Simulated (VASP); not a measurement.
OSZICAR of a VASP run on Cs (bcc):

OSZICAR:
```
...
DAV:  10    -0.943961883350E+00    0.40540E-06   -0.70960E-07   712   0.542E-03
   1 F= 0.24331035E+01 E0= 0.24335108E+01  d E =0.243310E+01
       N       E                     dE             d eps       ncg     rms          rms(c)
DAV:   1    -0.184349670782E+02   -0.17491E+02   -0.42798E+02   560   0.164E+02    0.181E+01
DAV:   2    -0.438357543498E+01    0.14051E+02   -0.24182E+01   600   0.270E+01    0.835E+00
DAV:   3    -0.735876862498E+00    0.36477E+01   -0.14105E+01   560   0.223E+01    0.238E+00
DAV:   4    -0.702649187765E+00    0.33228E-01   -0.16022E-01   584   0.385E+00    0.121E+00
DAV:   5    -0.704209091054E+00   -0.15599E-02   -0.19484E-02   648   0.115E+00    0.268E-01
DAV:   6    -0.703800193946E+00    0.40890E-03   -0.53181E-04   704   0.205E-01    0.756E-02
DAV:   7    -0.703799611315E+00    0.58263E-06   -0.23761E-05   768   0.494E-02    0.954E-03
DAV:   8    -0.703801207688E+00   -0.15964E-05   -0.28514E-06   656   0.112E-02    0.185E-03
DAV:   9    -0.703800918386E+00    0.28930E-06   -0.34854E-07   448   0.383E-03
   2 F= 0.12779645E+01 E0= 0.12770554E+01  d E =-.115514E+01
       N       E                     dE             d eps       ncg     rms          rms(c)
DAV:   1    -0.236250203187E+01   -0.16587E+01   -0.40481E+01   560   0.445E+01    0.567E+00
DAV:   2    -0.908099554730E+00    0.14544E+01   -0.22300E+00   568   0.895E+00    0.253E+00
DAV:   3    -0.523445451995E+00    0.38465E+00   -0.14501E+00   584   0.725E+00    0.559E-01
DAV:   4    -0.521134422650E+00    0.23110E-02   -0.96216E-03   616   0.986E-01    0.268E-01
DAV:   5    -0.521268844790E+00   -0.13442E-03   -0.83474E-04   672   0.221E-01    0.604E-02
DAV:   6    -0.521260050289E+00    0.87945E-05   -0.18904E-05   640   0.390E-02    0.109E-02
DAV:   7    -0.521257525697E+00    0.25246E-05   -0.24512E-06   656   0.121E-02    0.261E-03
DAV:   8    -0.521257986030E+00   -0.46033E-06   -0.23775E-07   344   0.369E-03
   3 F= 0.11425709E+01 E0= 0.11418520E+01  d E =-.129053E+01
       N       E                     dE             d eps       ncg     rms          rms(c)
DAV:   1    -0.895822020070E+01   -0.84370E+01   -0.20726E+02   560   0.110E+02    0.128E+01
DAV:   2    -0.187974054593E+01    0.70785E+01   -0.10192E+01   568   0.187E+01    0.591E+00
DAV:   3     0.116813601916E-01    0.18914E+01   -0.71512E+00   576   0.162E+01    0.153E+00
DAV:   4     0.246249841248E-01    0.12944E-01   -0.57019E-02   608   0.230E+00    0.671E-01
DAV:   5     0.243134462950E-01   -0.31154E-03   -0.75465E-03   584   0.678E-01    0.181E-01
DAV:   6     0.244408275092E-01    0.12738E-03   -0.91042E-05   744   0.114E-01    0.390E-02
DAV:   7     0.244462782581E-01    0.54507E-05   -0.15942E-05   664   0.321E-02    0.377E-03
DAV:   8     0.244457045176E-01   -0.57374E-06   -0.14041E-07   320   0.467E-03
   4 F= 0.11581349E+01 E0= 0.11579565E+01  d E =-.127497E+01
       N       E                     dE             d eps       ncg     rms          rms(c)
DAV:   1    -0.282835558798E+01   -0.28528E+01   -0.52201E+01   560   0.441E+01    0.640E+00
DAV:   2    -0.873204020865E+00    0.19552E+01   -0.28021E+00   560   0.114E+01    0.291E+00
DAV:   3    -0.307558977152E+00    0.56565E+00   -0.22747E+00   576   0.939E+00    0.509E-01
DAV:   4    -0.304548399403E+00    0.30106E-02   -0.75896E-03   584   0.802E-01    0.301E-01
DAV:   5    -0.303491237932E+00    0.10572E-02   -0.21218E-03   616   0.324E-01    0.649E-02
DAV:   6    -0.303471006922E+00    0.20231E-04   -0.82037E-05   656   0.692E-02    0.170E-02
DAV:   7    -0.303472877395E+00   -0.18705E-05   -0.21196E-06   656   0.166E-02    0.333E-03
DAV:   8    -0.303472527654E+00    0.34974E-06   -0.10616E-07   288   0.285E-03
   5 F= 0.11006362E+01 E0= 0.11009483E+01  d E =-.133247E+01
       N       E                     dE             d eps       ncg     rms          rms(c)
DAV:   1    -0.363843003194E+00   -0.60370E-01   -0.61558E-01   560   0.517E+00    0.688E-01
DAV:   2    -0.341638597182E+00    0.22204E-01   -0.33090E-02   560   0.117E+00    0.309E-01
DAV:   3    -0.335574978746E+00    0.60636E-02   -0.23953E-02   576   0.949E-01    0.591E-02
DAV:   4    -0.335539591969E+00    0.35387E-04   -0.88573E-05   600   0.966E-02    0.345E-02
DAV:   5    -0.335529710428E+00    0.98815E-05   -0.22673E-05   584   0.344E-02    0.775E-03
DAV:   6    -0.335530069517E+00   -0.35909E-06   -0.44129E-07   400   0.576E-03
   6 F= 0.11003612E+01 E0= 0.11006946E+01  d E =-.133274E+01
       N       E                     dE             d eps       ncg     rms          rms(c)
DAV:   1    -0.335340377611E+00    0.18933E-03   -0.22955E-05   560   0.311E-02    0.422E-03
DAV:   2    -0.335339441887E+00    0.93572E-06   -0.12150E-06   280   0.704E-03
   7 F= 0.11003535E+01 E0= 0.11006876E+01  d E =-.772920E-05
       N       E                     dE             d eps       ncg     rms          rms(c)
DAV:   1    -0.334774226686E+00    0.56615E-03   -0.19545E-04   560   0.122E-01    0.126E-02
DAV:   2    -0.334766454731E+00    0.77720E-05   -0.11138E-05   560   0.223E-02    0.571E-03
DAV:   3    -0.334764428710E+00    0.20260E-05   -0.82832E-06   584   0.177E-02    0.122E-03
DAV:   4    -0.334764562829E+00   -0.13412E-06   -0.32823E-08   280   0.186E-03
   8 F= 0.11003334E+01 E0= 0.11006691E+01  d E =-.278110E-04
       N       E                     dE             d eps       ncg     rms          rms(c)
DAV:   1    -0.334759420839E+00    0.50079E-05   -0.21857E-08   280   0.118E-03    0.172E-04
DAV:   2    -0.334759412900E+00    0.79394E-08   -0.17898E-09   280   0.375E-04
   9 F= 0.11003331E+01 E0= 0.11006688E+01  d E =-.288557E-06
       N       E                     dE             d eps       ncg     rms          rms(c)
DAV:   1    -0.334743665545E+00    0.15755E-04   -0.13221E-07   280   0.248E-03    0.334E-04
DAV:   2    -0.334743652589E+00    0.12957E-07   -0.10458E-08   280   0.760E-04
  10 F= 0.11003326E+01 E0= 0.11006683E+01  d E =-.843622E-06
       N       E                     dE             d eps       ncg     rms          rms(c)
DAV:   1    -0.334712186145E+00    0.31479E-04   -0.48124E-07   280   0.468E-03    0.662E-04
DAV:   2    -0.334712154037E+00    0.32108E-07   -0.41148E-08   280   0.150E-03
  11 F= 0.11003314E+01 E0= 0.11006673E+01  d E =-.197545E-05
       N       E                     dE             d eps       ncg     rms          rms(c)
DAV:   1    -0.334649268308E+00    0.62918E-04   -0.19211E-06   280   0.935E-03    0.132E-03
DAV:   2    -0.334649164066E+00    0.10424E-06   -0.16395E-07   280   0.299E-03
  12 F= 0.11003292E+01 E0= 0.11006652E+01  d E =-.424476E-05
       N       E                     dE             d eps       ncg     rms          rms(c)
DAV:   1    -0.334523587747E+00    0.12568E-03   -0.79538E-06   560   0.187E-02    0.270E-03
DAV:   2    -0.334523197902E+00    0.38984E-06   -0.50127E-07   280   0.452E-03
  13 F= 0.11003246E+01 E0= 0.11006611E+01  d E =-.879121E-05
       N       E                     dE             d eps       ncg     rms          rms(c)
DAV:   1    -0.334272854908E+00    0.25073E-03   -0.33029E-05   560   0.379E-02    0.551E-03
DAV:   2    -0.334271305027E+00    0.15499E-05   -0.20718E-06   280   0.920E-03    0.256E-03
DAV:   3    -0.334270943600E+00    0.36143E-06   -0.18407E-06   288   0.906E-03
  14 F= 0.11003159E+01 E0= 0.11006530E+01  d E =-.175384E-04
       N       E                     dE             d eps       ncg     rms          rms(c)
DAV:   1    -0.333772821344E+00    0.49848E-03   -0.17663E-04   560   0.109E-01    0.112E-02
DAV:   2    -0.333766699748E+00    0.61216E-05   -0.87455E-06   560   0.192E-02    0.504E-03
DAV:   3    -0.333765114244E+00    0.15855E-05   -0.64368E-06   568   0.156E-02    0.107E-03
DAV:   4    -0.333765230377E+00   -0.11613E-06   -0.24820E-08   280   0.161E-03
  15 F= 0.11002997E+01 E0= 0.11006382E+01  d E =-.337332E-04
       N       E                     dE             d eps       ncg     rms          rms(c)
DAV:   1    -0.332782074850E+00    0.98304E-03   -0.67695E-04   560   0.213E-01    0.224E-02
DAV:   2    -0.332758087711E+00    0.23987E-04   -0.34963E-05   560   0.399E-02    0.101E-02
DAV:   3    -0.332751692932E+00    0.63948E-05   -0.25753E-05   584   0.312E-02    0.200E-03
DAV:   4    -0.332751904345E+00   -0.21141E-06   -0.95561E-08   280   0.325E-03
  16 F= 0.11002696E+01 E0= 0.11006106E+01  d E =-.638435E-04
       N       E                     dE             d eps       ncg     rms          rms(c)
DAV:   1    -0.330839841601E+00    0.19119E-02   -0.26474E-03   560   0.373E-01    0.449E-02
DAV:   2    -0.330744601255E+00    0.95240E-04   -0.14095E-04   560   0.801E-02    0.202E-02
DAV:   3    -0.330718983340E+00    0.25618E-04   -0.10216E-04   592   0.621E-02    0.398E-03
DAV:   4    -0.330719346237E+00   -0.36290E-06   -0.38094E-07   312   0.652E-03
  17 F= 0.11002168E+01 E0= 0.11005622E+01  d E =-.116639E-03
       N       E                     dE             d eps       ncg     rms          rms(c)
DAV:   1    -0.327106135841E+00    0.36128E-02   -0.10564E-02   560   0.719E-01    0.899E-02
DAV:   2    -0.326725948941E+00    0.38019E-03   -0.56465E-04   560   0.158E-01    0.404E-02
DAV:   3    -0.326623280442E+00    0.10267E-03   -0.40794E-04   584   0.124E-01    0.795E-03
DAV:   4    -0.326623768687E+00   -0.48824E-06   -0.15774E-06   528   0.133E-02
  18 F= 0.11001477E+01 E0= 0.11004987E+01  d E =-.185698E-03
```

Q: Which electronic solver shows in the log?

A: It is blocked Davidson (ALGO = Normal, or the opening steps of other solvers). The INCAR had ALGO = Normal.

Q: Can the final energy be trusted as converged?

A: Self-consistency was reached. It stopped with EDIFF = 1E-6, NELM = 100, NSW = 40 and EDIFFG = -0.02 after 18 ionic steps (PBEsol GGA, plane waves, VASP's PBE PAW potentials (set 64)). Energy and stress use the plane-wave basis of the starting cell.

The compound is Cs in the bcc structure. This run relaxes it under an external pressure of 5 GPa, where real Cs is no longer bcc, so the squeezed cell is hypothetical. Symmetry was kept, so distortions that lower it aren't found.
